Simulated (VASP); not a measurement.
Input:

```yaml
crystal:
  lattice:
    - [1.95153, -3.38015, 0.00000]
    - [1.95153, 3.38015, 0.00000]
    - [0.00000, 0.00000, 5.28604]
  atoms:
    - { symbol: Mn, position: [0.00000, 0.00000, 0.50000], spin: 2.1 }
    - { symbol: Mn, position: [0.00000, 0.00000, 0.00000], spin: 2.1 }
    - { symbol: Sb, position: [0.33333, 0.66667, 0.25000], spin: -0.1 }
    - { symbol: Sb, position: [0.66667, 0.33333, 0.75000], spin: -0.1 }
```

Method: LDA (Ceperley-Alder, Perdew-Zunger), VASP's LDA PAW potentials (set 64) (plane waves; VASP 6.6.1). Run with 500 eV cut-off, 9×9×6 Γ-centred mesh, first-order Methfessel-Paxton smearing of 0.10 eV, potentials Mn_pv Sb.

Unless said otherwise, spin-orbit coupling is left out, though it shifts the bands of the heavy elements here.

Problem. What does the run give for the cell moment, energy per atom (σ→0), band gap (on the k-mesh) with the smallest direct gap where there is one?

Solution. 
The band gap (on the k-mesh) is none (metal, semimetal or under 0.01 eV) and the cell moment is 4.27 μB. The energy per atom (σ→0) is -7.366 eV/atom.

Problem. Give the moment on each site (PAW-sphere projection).

Solution. 
```csv
site,moment (μB)
Mn1,2.15
Mn2,2.15
Sb3,-0.08
Sb4,-0.08
```

Total energies compare only between runs with the same potentials, cut-off and functional.

The compound is MnSb in the NiAs type structure. It was relaxed first, which changed the volume by -18 %.
